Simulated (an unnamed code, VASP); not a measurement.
## AlP in two plane-wave programs

One calculation is typed for both programs; each brings its own data sets. How far apart do they land? The cell is taken from a series of runs on this material, whose earlier steps may have relaxed, scaled, displaced or heated it; both programs get it as it stands.

Calculated with the unnamed code; plane waves, with VASP 6.6.1 beside it; PBE.

### Step 1. Set-up

The cell holds 2 atoms: 1 Al and 1 P. Its edges and angles: a = 3.821 Å, b = 3.910 Å, c = 24.400 Å, α = 90.0°, β = 90.0°, γ = 119.3°. Vacuum lies along c.

### Step 2. The unnamed code: zone-centre phonons, PBE, pair 1

The unnamed code runs on its PAW soft_1 files.

Second derivatives magnify differences that forces hide, and they need a tight electronic threshold.

File input.yaml:

```yaml
crystal:
  lattice:
    - [3.8210205436, 0.0, 0.0]
    - [-1.9105102718, 3.4114441847, 0.0]
    - [0.0, 0.0, 24.4]
  atoms:
    - { symbol: Al, position: [0.3352125672, 0.6704251343, 0.4098360656] }
    - { symbol: P, position: [0.6647874328, 0.3295748657, 0.4098360656] }
  periodic: [true, true, false]
kpoints:
  mp_grid: { grid: [9, 9, 1] }
hamiltonian:
  xc: pbe
  pseudopotentials: { kind: paw, paw: { folder: soft_1 } }
scf:
  occupations: { method: fixed }
output:
  eigenvalues: true
phonons:
  method: dfpt
```

The run is started by

```sh
> dft run input.yaml --threads 4 --pin off --max-ram 16384MiB --backend cpu --events-out ev --progress --plain --runs-dir out
```

Numbers of over 12 decimals in the logs are rounded to 6 here.

The log of the run:

```text
Warning: crystal.symmetry: narrowed to the stabiliser of the run's FFT grids — unitary ops 4 → 2. A phonons.method: dfpt run fills in the rows of the dynamical matrix that it does not solve by its symmetry operations, which is exact only for operations that map its FFT grids onto themselves: filled in by any other, the frequencies could depend on the order in which like atoms are typed, or, by more than the grids' own error, on where the crystal sits among the grids' points. Excluded: 2 operations. The run can therefore solve more perturbations, solve them on more k-points, or both, and cost more. [rest of the remark cut]
Engine: dft, aarch64-unknown-linux-gnu
Pseudopotentials: kind: paw
Pseudopotential: Al, paw, valence charge 3, recommended cutoff 420 eV (normal), soft_1/Al.paw
Pseudopotential: P, paw, valence charge 5, recommended cutoff 420 eV (normal), soft_1/P.paw
Functional definition: PBE
  parameter kappa = 0.804
  parameter beta = 0.066725
  exchange = pbe_x(kappa = kappa, mu = beta*pi^2/3)
  correlation = pbe_c(beta = beta)
Crystal: 2 atoms, lattice volume = 318.059 Å³
Basis set: ecut = 420 eV, 6253 PW (Γ), exchange–correlation on 54×54×360 points (8 copies of the dense FFT grid, shifted against one another)
Bands: 8, of which v1, the nominal top of the filled ones, is band 4 counted from 1 (3 counted from 0)
Symmetry: 4 space group operations
k-points: 25 of 81 (irreducible under 2 space group operations, time reversal used)
Non-local potential: Al, projectors of the file, l = 0: 2, l = 1: 2, l = 2: 1
Non-local potential: P, projectors of the file, l = 0: 2, l = 1: 2, l = 2: 1
PAW form: soft (Blöchl's): semilocal exchange-correlation on the pseudo side does not see the compensation charge
PAW one-centre angular grid: Al, 110 points (default); XC on 64 Gauss nodes
PAW one-centre angular grid: P, 110 points (default); XC on 64 Gauss nodes
Initial density: superposition of atomic densities (neutral atoms: chi_scale 0, normalization atom)
Initial wavefunctions: pseudopotential atomic-orbital guess
Functional: x = pbe(κ = 0.804, μ = 0.219515), c = pbe(β = 0.066725)
SCF iter   1: F=—  HF=-1294.074509 eV  |F-HF|=—  |Δ(HF+E_count)|=         —  Δρ=1.98e-2  dr2=2.27e0  ethr=3.10e-3  ⟨swp⟩=8.0  Hψ=1909  notcnv=0  defer=46
preconditioner: auto → none  [insulator: Δε(μ)=2.764 eV  Ē_g=9.750 eV  n_scr=10 (ndim 8)  ℏωp=5.9 eV  f_vac=0.746  ε∞_Penn≈1.4]
SCF iter   2: F=—  HF=-1293.403604 eV  |F-HF|=—  |Δ(HF+E_count)|=   6.71e-1  Δρ=7.70e-3  dr2=1.44e-1  ethr=3.10e-3  ⟨swp⟩=4.6  Hψ=750  notcnv=0  defer=48
SCF iter   3: F=—  HF=-1293.372541 eV  |F-HF|=—  |Δ(HF+E_count)|=   3.11e-2  Δρ=3.27e-3  dr2=2.80e-2  ethr=1.80e-3  ⟨swp⟩=2.8  Hψ=342  notcnv=0  defer=49
SCF iter   4: F=—  HF=-1293.368857 eV  |F-HF|=—  |Δ(HF+E_count)|=   3.68e-3  Δρ=2.58e-4  dr2=2.48e-4  ethr=3.49e-4  ⟨swp⟩=2.9  Hψ=359  notcnv=0  defer=50
SCF iter   5: F=—  HF=-1293.368917 eV  |F-HF|=—  |Δ(HF+E_count)|=   5.98e-5  Δρ=5.92e-5  dr2=1.05e-5  ethr=3.10e-6  ⟨swp⟩=3.2  Hψ=449  notcnv=0  defer=50
SCF iter   6: F=—  HF=-1293.368918 eV  |F-HF|=—  |Δ(HF+E_count)|=   1.77e-6  Δρ=1.96e-5  dr2=7.58e-7  ethr=1.31e-7  ⟨swp⟩=2.9  Hψ=345  notcnv=0  defer=50
SCF iter   7: F=—  HF=-1293.368901 eV  |F-HF|=—  |Δ(HF+E_count)|=   1.76e-5  Δρ=4.70e-6  dr2=6.27e-8  ethr=9.47e-9  ⟨swp⟩=2.8  Hψ=358  notcnv=0  defer=50
SCF iter   8: F=—  HF=-1293.368901 eV  |F-HF|=—  |Δ(HF+E_count)|=   1.85e-8  Δρ=1.09e-6  dr2=3.32e-9  ethr=7.83e-10  ⟨swp⟩=2.5  Hψ=327  notcnv=0  defer=50
SCF iter   9: F=-1293.368901 eV  HF=-1293.368901 eV  |F-HF|=6.82e-12  |Δ(HF+E_count)|=  6.20e-10  Δρ=8.76e-8  dr2=3.83e-11  ethr=1.25e-12  ⟨swp⟩=21.0  Hψ=2947  notcnv=0
SCF 1 converged in 9 iterations: F = -1293.368901 eV  dr2 = 3.83e-11
  greatest PAW one-centre occupation: 0.771 electrons in one spin orbital (limit 2), on the P atom at site 1 (counted from 0), in its partial waves of l = 0
DFPT response loops at Γ: preconditioner auto → none (the input reference at scf.mixing.eps_inf says where Resta's filter doesn't serve); β = 0.50; Broyden in place of MSR1
SCF converged after 9 iterations
Free energy (F): -1293.368901 eV
Harris-Foulkes:  -1293.368901 eV  (|F-HF|=6.82e-12)
Internal energy: -1293.368901 eV  (E = F + TS)
E sigma→0 (E₀):  -1293.368901 eV
Fermi energy:    -5.356650 eV
--- Per-component energies (eV) ---
  E_band       = -76.589421
  E_kinetic    = 90.979134
  E_local      = -2475.370991  (includes V_loc(G=0)·N_el)
  E_nonlocal   = 43.104034
  E_hartree    = 1182.577674
  E_xc         = -109.887513
  E_vxc        = -89.051287  (∫ρ·V_xc dr)
  E_paw        = -1027.884689  (= ΣΔE_a)
  E_vpaw       = -11.405759  (= ΣTr[D̂ρ^β])
  E_aug_tail   = -0.000002  (compensation charges beyond the density's cutoff)
  E_ewald      = 1003.113453
  E_smearing   = -0.000000  (= −TS)
  E_closure    = 0.000000  (closes the sum)
  Σ components = -1293.368901   (vs F -1293.368901, Δ=0.00e0)
--- Band table (eV; the first three rows and the last of 25) ---
  k-point 0: bands = ["-16.0701", "-7.3318", "-6.3938", "-6.1224", "-2.7369", "-0.9521 (-0.9524°)", "-0.7016", "-0.5856"]
  k-point 1: bands = ["-15.9589", "-7.2099", "-7.1537", "-6.2711", "-2.1577", "-0.9312 (-0.9312°)", "-0.5771", "-0.2077"]
  k-point 2: bands = ["-15.6429", "-8.5359", "-6.8566", "-6.5937", "-1.9631", "-0.7714 (-0.7714°)", "-0.4927", "0.5927"]
  k-point 24: bands = ["-14.8893", "-9.8961", "-8.1009", "-5.9652", "-1.8751", "-0.8074", "-0.2312", "0.9475"]
  ° read free of the cell's end (the report's vacuum.weakly_bound_levels)
--- Phonons (Γ-DFPT): 6 representative perturbations + reference, on 25 of 81 k-points (Σ response iterations 19) ---
  ASR residual: 1.658e-4 → 0.000e0 eV/Å²; symmetrization residual: 2.667e-6 eV/Å²
  The last average, over the group as it would stand without the narrowing to the FFT grids, took up to 1.184e-6 eV/Å² of the zone centre's force constants
  ASR residual per site (eV/Å²): 5.34e-5 1.66e-4
  Γ frequencies (cm⁻¹): -55.82 0.00 0.00 0.00 556.28 558.40
  non-analytic LO–TO correction: not included (Born effective charges unavailable; polar crystals: no LO–TO splitting at Γ)
```

Elapsed: 9 s, on 4 threads of Arm Neoverse V2, shared host; peak memory 0.71 GiB.

In the SCF lines HF is the Harris–Foulkes energy and dr2 the Hartree energy of the density residual, in eV; the loop may stop once dr2 is under the threshold and the program's other checks hold. Hψ counts applications of the Hamiltonian.

### Step 3. VASP: zone-centre phonons, PBE, pair 1

The same cell, functional and mesh now go to VASP, with its own data sets.

Lines of VASP's logs that name or quote its potential files are left out.

File INCAR:

```
SYSTEM = AlP
PREC = Accurate
ENCUT = 500
EDIFF = 1E-08
NELM = 120
ISMEAR = 0
SIGMA = 0.01
LREAL = .FALSE.
ALGO = Normal
GGA = PE
NBANDS = 10
LORBIT = 11
LWAVE = .FALSE.
LCHARG = .FALSE.
ISIF = 2
IBRION = 8
LASPH = .TRUE.
GGA_COMPAT = .FALSE.
EFERMI = MIDGAP
NELMDL = -8
KPAR = 2
```

File POSCAR:

```
AlP
1.0
    3.8210205436      0.0000000000      0.0000000000
   -1.9105102718      3.4114441847      0.0000000000
    0.0000000000      0.0000000000     24.4000000000
Al P
1 1
Direct
    0.3352125672      0.6704251343      0.4098360656
    0.6647874329      0.3295748657      0.4098360656
```

File KPOINTS:

```
Automatic mesh
0
Gamma
9 9 1
0 0 0
```

PAW data sets: Al and P (PBE family, release 64).

The run is started by

```sh
> mpirun -np 2 vasp_std
```

The log of the run:

```text
[banner, memory and clock lines left out]
running    2 mpi-ranks, on    1 nodes
 distrk:  each k-point on    1 cores,    2 groups
 distr:  one band on    1 cores,    1 groups

 POSCAR found type information on POSCAR AlP
 POSCAR found :  2 types and       2 ions
 LDA part: xc-table for (Slater+PW92), standard interpolation
 POSCAR, INCAR and KPOINTS ok, starting setup
 FFT: planning ... GRIDC
 FFT: planning ... GRID_SOFT
 FFT: planning ... GRID
 WAVECAR not read
 entering main loop
       N       E                     dE             d eps       ncg     rms          rms(c)
DAV:   1     0.435255847887E+02    0.43526E+02   -0.21353E+03   500   0.471E+02
DAV:   2    -0.461156235408E+01   -0.48137E+02   -0.43908E+02   704   0.804E+01
DAV:   3    -0.990637843896E+01   -0.52948E+01   -0.52873E+01   720   0.336E+01
DAV:   4    -0.100126101293E+02   -0.10623E+00   -0.10620E+00   780   0.570E+00
DAV:   5    -0.100132582755E+02   -0.64815E-03   -0.64812E-03   804   0.463E-01
DAV:   6    -0.100132617699E+02   -0.34944E-05   -0.34944E-05   800   0.345E-02
DAV:   7    -0.100132618392E+02   -0.69318E-07   -0.69369E-07   804   0.392E-03
DAV:   8    -0.100132618401E+02   -0.93439E-09   -0.84707E-09   790   0.440E-04    0.480E+00
DAV:   9    -0.941187573563E+01    0.60139E+00   -0.13978E+00   638   0.431E+00    0.303E+00
DAV:  10    -0.931447244134E+01    0.97403E-01   -0.47444E-01   712   0.268E+00    0.154E+00
DAV:  11    -0.930310327233E+01    0.11369E-01   -0.53862E-02   780   0.106E+00    0.461E-01
DAV:  12    -0.930317315399E+01   -0.69882E-04   -0.35367E-03   688   0.283E-01    0.143E-01
DAV:  13    -0.930154680418E+01    0.16263E-02   -0.13861E-03   742   0.157E-01    0.431E-02
DAV:  14    -0.930153580041E+01    0.11004E-04   -0.10026E-04   698   0.456E-02    0.317E-02
[...]
DAV:  20    -0.930301734312E+01   -0.10524E-03   -0.10143E-05   684   0.938E-03    0.232E-03
DAV:  21    -0.930304502938E+01   -0.27686E-04   -0.15361E-06   776   0.369E-03    0.794E-04
DAV:  22    -0.930305358783E+01   -0.85585E-05   -0.15527E-07   744   0.147E-03    0.330E-04
DAV:  23    -0.930305893343E+01   -0.53456E-05   -0.19954E-07   650   0.122E-03    0.171E-04
DAV:  24    -0.930305938144E+01   -0.44801E-06   -0.41430E-09   746   0.234E-04    0.879E-05
DAV:  25    -0.930305974315E+01   -0.36171E-06   -0.61794E-09   598   0.207E-04    0.290E-05
DAV:  26    -0.930305975951E+01   -0.16356E-07   -0.58668E-11   764   0.337E-05    0.183E-05
DAV:  27    -0.930305976848E+01   -0.89726E-08   -0.66979E-11   598   0.338E-05
   1 F= -.93030598E+01 E0= -.93030598E+01  d E =0.000000E+00
 Linear response reoptimize wavefunctions to high precision
DAV:   1    -0.930305976875E+01   -0.26932E-09    0.55661E-11   728   0.760E-06
DAV:   2    -0.930305976875E+01   -0.46612E-11    0.55291E-11   712   0.123E-06
 Linear response DOF=           6
 Linear response progress:
  Degree of freedom:   1/  6
       N       E                     dE             d eps       ncg     rms          rms(c)
RMM:   1    -0.777924699049E-02   -0.77792E-02    0.76414E-03  1907   0.643E-01
RMM:   2    -0.698103772261E-02    0.79821E-03   -0.65548E-04  1389   0.157E-01    0.913E-02
RMM:   3    -0.685851708674E-02    0.12252E-03   -0.14909E-04  1287   0.597E-02    0.512E-02
RMM:   4    -0.686902445654E-02   -0.10507E-04   -0.11740E-04  1399   0.540E-02    0.103E-02
RMM:   5    -0.684944197358E-02    0.19582E-04   -0.10841E-05  1408   0.181E-02    0.182E-03
RMM:   6    -0.684685412065E-02    0.25879E-05   -0.34938E-07  1469   0.391E-03    0.108E-03
RMM:   7    -0.684238844419E-02    0.44657E-05   -0.93842E-08  1402   0.184E-03    0.202E-04
RMM:   8    -0.684218632220E-02    0.20212E-06   -0.21336E-09  1565   0.428E-04    0.101E-04
RMM:   9    -0.684199825167E-02    0.18807E-06    0.39914E-09  1490   0.156E-04    0.410E-05
RMM:  10    -0.684195786507E-02    0.40387E-07    0.50213E-09  1483   0.809E-05    0.965E-06
RMM:  11    -0.684190227183E-02    0.55593E-07    0.68812E-09  1606   0.298E-05    0.424E-06
RMM:  12    -0.684191320773E-02   -0.10936E-07    0.22146E-09  1687   0.125E-05    0.139E-06
RMM:  13    -0.684191252090E-02    0.68683E-09    0.21660E-09  1576   0.747E-06    0.699E-07
 first order change of Fermi-energy   0.29566E-03
 force on displaced ion       1 direction 1 : -16.374   0.004   0.000
 Linear response progress:
  Degree of freedom:   2/  6
       N       E                     dE             d eps       ncg     rms          rms(c)
RMM:   1    -0.788075851180E-02   -0.78808E-02    0.10559E-02  1159   0.657E-01
RMM:   2    -0.719636076615E-02    0.68440E-03   -0.70578E-04   847   0.163E-01    0.943E-02
RMM:   3    -0.707331231291E-02    0.12305E-03   -0.16909E-04   799   0.622E-02    0.523E-02
RMM:   4    -0.709329237707E-02   -0.19980E-04   -0.12643E-04   854   0.547E-02    0.108E-02
RMM:   5    -0.707369010641E-02    0.19602E-04   -0.11951E-05   867   0.189E-02    0.178E-03
RMM:   6    -0.707195577387E-02    0.17343E-05   -0.36229E-07   906   0.392E-03    0.108E-03
RMM:   7    -0.706789251165E-02    0.40633E-05   -0.12056E-07   913   0.181E-03    0.199E-04
RMM:   8    -0.706764621908E-02    0.24629E-06   -0.78198E-09   977   0.433E-04    0.106E-04
RMM:   9    -0.706745735747E-02    0.18886E-06   -0.91143E-10   937   0.167E-04    0.440E-05
RMM:  10    -0.706742835923E-02    0.28998E-07   -0.51076E-10   965   0.844E-05    0.137E-05
[...]
Degree of freedom:   3/  6
       N       E                     dE             d eps       ncg     rms          rms(c)
RMM:   1    -0.116217558718E-01   -0.11622E-01    0.95206E-03  1051   0.509E-01
RMM:   2    -0.117565378554E-01   -0.13478E-03   -0.38162E-04   859   0.120E-01    0.674E-02
RMM:   3    -0.115942161216E-01    0.16232E-03   -0.49264E-05   870   0.392E-02    0.376E-02
RMM:   4    -0.114068617444E-01    0.18735E-03   -0.35300E-05   950   0.339E-02    0.781E-03
RMM:   5    -0.113359644964E-01    0.70897E-04   -0.86124E-06   941   0.144E-02    0.283E-03
RMM:   6    -0.113325404671E-01    0.34240E-05   -0.82546E-07   982   0.370E-03    0.199E-03
RMM:   7    -0.113358817227E-01   -0.33413E-05   -0.84253E-07  1009   0.417E-03    0.847E-04
RMM:   8    -0.113364152033E-01   -0.53348E-06   -0.10180E-07   957   0.108E-03    0.647E-04
RMM:   9    -0.113427802851E-01   -0.63651E-05   -0.80597E-07  1052   0.218E-03    0.274E-04
RMM:  10    -0.113431402907E-01   -0.36001E-06   -0.39710E-08  1047   0.621E-04    0.153E-04
RMM:  11    -0.113429609286E-01    0.17936E-06   -0.16346E-07  1095   0.887E-04    0.115E-04
RMM:  12    -0.113430582123E-01   -0.97284E-07   -0.42507E-09  1042   0.193E-04    0.528E-05
RMM:  13    -0.113431830065E-01   -0.12479E-06   -0.26382E-08  1094   0.353E-04    0.231E-05
RMM:  14    -0.113430621203E-01    0.12089E-06   -0.16956E-09  1072   0.103E-04    0.306E-05
RMM:  15    -0.113430761510E-01   -0.14031E-07   -0.12696E-09  1079   0.108E-04    0.155E-05
RMM:  16    -0.113430892690E-01   -0.13118E-07   -0.69484E-10  1053   0.259E-05    0.492E-06
RMM:  17    -0.113431167765E-01   -0.27508E-07   -0.11708E-09  1068   0.389E-05    0.565E-06
RMM:  18    -0.113431229170E-01   -0.61406E-08   -0.16932E-09  1042   0.120E-05    0.293E-06
 first order change of Fermi-energy  -0.18973E-05
 force on displaced ion       1 direction 3 :   0.000   0.000   0.200
 Linear response progress:
  Degree of freedom:   4/  6
       N       E                     dE             d eps       ncg     rms          rms(c)
RMM:   1    -0.501623432231E-01   -0.50162E-01    0.61467E-02  1829   0.149E+00
RMM:   2    -0.503417567525E-01   -0.17941E-03   -0.16705E-03  1359   0.268E-01    0.143E-01
RMM:   3    -0.505980066646E-01   -0.25625E-03   -0.46419E-04  1242   0.104E-01    0.698E-02
RMM:   4    -0.511250950230E-01   -0.52709E-03   -0.27406E-04  1301   0.707E-02    0.185E-02
RMM:   5    -0.511873234298E-01   -0.62228E-04   -0.14053E-05  1420   0.232E-02    0.918E-03
RMM:   6    -0.511743576378E-01    0.12966E-04   -0.51115E-07  1492   0.487E-03    0.744E-03
RMM:   7    -0.511781368932E-01   -0.37793E-05   -0.17433E-07  1390   0.249E-03    0.107E-03
RMM:   8    -0.511841205727E-01   -0.59837E-05   -0.55088E-08  1485   0.974E-04    0.319E-04
RMM:   9    -0.511848986572E-01   -0.77808E-06   -0.18917E-08  1432   0.424E-04    0.152E-04
RMM:  10    -0.511850982621E-01   -0.19960E-06   -0.39941E-08  1656   0.102E-04    0.275E-05
RMM:  11    -0.511851675469E-01   -0.69285E-07   -0.39777E-08  1522   0.399E-05    0.107E-05
RMM:  12    -0.511851367233E-01    0.30824E-07   -0.56721E-08  1683   0.239E-05    0.509E-06
RMM:  13    -0.511851353424E-01    0.13809E-08   -0.92916E-08  1550   0.202E-05    0.798E-07
 first order change of Fermi-energy  -0.56369E-03
 force on displaced ion       2 direction 1 : -16.370   0.009   0.000
 Linear response progress:
  Degree of freedom:   5/  6
       N       E                     dE             d eps       ncg     rms          rms(c)
RMM:   1    -0.508673064211E-01   -0.50867E-01    0.64391E-02  1112   0.150E+00
RMM:   2    -0.509637665132E-01   -0.96460E-04   -0.18742E-03   835   0.283E-01    0.150E-01
RMM:   3    -0.511936936021E-01   -0.22993E-03   -0.55988E-04   734   0.111E-01    0.719E-02
RMM:   4    -0.517210059087E-01   -0.52731E-03   -0.30014E-04   798   0.735E-02    0.192E-02
RMM:   5    -0.517794145823E-01   -0.58409E-04   -0.15996E-05   880   0.248E-02    0.943E-03
RMM:   6    -0.517684030510E-01    0.11012E-04   -0.51568E-07   961   0.509E-03    0.785E-03
RMM:   7    -0.517710145345E-01   -0.26115E-05   -0.19333E-07   899   0.246E-03    0.831E-04
RMM:   8    -0.517787458177E-01   -0.77313E-05   -0.90229E-08   924   0.121E-03    0.372E-04
RMM:   9    -0.517798015714E-01   -0.10558E-05   -0.51201E-09   944   0.498E-04    0.140E-04
RMM:  10    -0.517800183460E-01   -0.21677E-06    0.11166E-09   983   0.110E-04    0.271E-05
RMM:  11    -0.517800590019E-01   -0.40656E-07    0.33554E-09   974   0.422E-05    0.119E-05
RMM:  12    -0.517800109041E-01    0.48098E-07   -0.21313E-09  1031   0.326E-05    0.616E-06
RMM:  13    -0.517800110598E-01   -0.15573E-09   -0.39387E-08  1060   0.406E-05    0.738E-06
 first order change of Fermi-energy   0.41501E+00
 force on displaced ion       2 direction 2 :  -0.000 -16.493   0.000
 Linear response progress:
  Degree of freedom:   6/  6
       N       E                     dE             d eps       ncg     rms          rms(c)
RMM:   1    -0.679222045597E-01   -0.67922E-01    0.54369E-02   951   0.140E+00
RMM:   2    -0.683102377016E-01   -0.38803E-03   -0.25023E-03   822   0.290E-01    0.560E-02
RMM:   3    -0.683750971031E-01   -0.64859E-04   -0.33424E-04   929   0.825E-02    0.372E-02
RMM:   4    -0.684276296263E-01   -0.52533E-04   -0.54924E-05   966   0.281E-02    0.228E-02
RMM:   5    -0.684122520427E-01    0.15378E-04   -0.53343E-06   918   0.124E-02    0.481E-03
RMM:   6    -0.684093898989E-01    0.28621E-05   -0.21021E-07   929   0.267E-03    0.232E-03
RMM:   7    -0.684093778342E-01    0.12065E-07   -0.30053E-07  1011   0.218E-03    0.696E-04
RMM:   8    -0.684074483028E-01    0.19295E-05   -0.50779E-08  1001   0.655E-04    0.351E-04
RMM:   9    -0.683999549708E-01    0.74933E-05   -0.31775E-07   997   0.163E-03    0.152E-04
RMM:  10    -0.684008847519E-01   -0.92978E-06   -0.31277E-08   976   0.420E-04    0.103E-04
RMM:  11    -0.684006965013E-01    0.18825E-06   -0.85018E-08  1025   0.593E-04    0.564E-05
RMM:  12    -0.684005766109E-01    0.11989E-06   -0.86670E-09  1052   0.206E-04    0.324E-05
RMM:  13    -0.684003506557E-01    0.22596E-06   -0.51725E-09  1072   0.166E-04    0.183E-05
RMM:  14    -0.684004449571E-01   -0.94301E-07    0.12866E-09  1060   0.643E-05    0.575E-06
RMM:  15    -0.684004160002E-01    0.28957E-07    0.36560E-09  1057   0.417E-05    0.470E-06
RMM:  16    -0.684004163588E-01   -0.35867E-09   -0.29336E-09  1026   0.259E-05    0.176E-06
 first order change of Fermi-energy  -0.17970E-04
 force on displaced ion       2 direction 3 :   0.000   0.000   0.195
 Linear response finished
```

(Continued in part 2 of 2.)

[Lines on the potential files, build, host, timing and source positions are cut from VASP's logs without a mark.]

[Logs are printed without paths, hosts, clocks, repeated set-up lines and the standing remarks that a program may print on its own settings, such as how far it seeks lower states.]

[Hosts, paths, dates, database ids (printed as entryN), source tags and the programs' standing remarks are cut or masked in the printed files.]

[VASP runs that did not converge can be left out without a line of their own.]
